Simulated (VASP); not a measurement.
Input:

```
CELL_PARAMETERS angstrom
      0.00000     2.50457     2.50457
      2.50457     0.00000     2.50457
      2.50457     2.50457     0.00000
ATOMIC_POSITIONS crystal
  Hf 0.00000 0.00000 0.00000
  O  0.25000 0.25000 0.25000
  O  0.75000 0.75000 0.75000
```

These are PBE GGA, VASP's PBE PAW potentials (set 64) (plane waves; VASP 6.6.1) values and carry that method's errors. Numerical set-up: 620 eV cut-off, 8×8×8 Γ-centred mesh, Gaussian smearing of 0.050 eV, potentials Hf_pv O.

Energy and stress use the plane-wave basis of the starting cell, which is already compressed: its pressure is about 10 GPa.

Task: The ions, cell shape and volume at an external pressure of 20.0 GPa are relaxed. Give the cell that the relaxation ends in.

Result: 
```
CELL_PARAMETERS angstrom
      0.00000     2.47862     2.47862
      2.47862     0.00000     2.47862
      2.47862     2.47862     0.00000
ATOMIC_POSITIONS crystal
  Hf 0.00000 0.00000 0.00000
  O  0.25000 0.25000 0.25000
  O  0.75000 0.75000 0.75000
```
Space group Fm-3m (225), at a tolerance of 0.03 Å.

Task: How do energy and volume change from the first to the last step?

Result: The energy (σ→0) changes by +29.6 meV/atom and the volume by -3.1 %, in 3 ionic steps.

The compound is HfO2 in the fluorite structure, the high-temperature cubic form, which is unstable at 0 K; the monoclinic form is the stable one at ambient pressure. This run relaxes the fluorite form under an external pressure of 20 GPa. Symmetry was kept, so distortions that lower it aren't found.
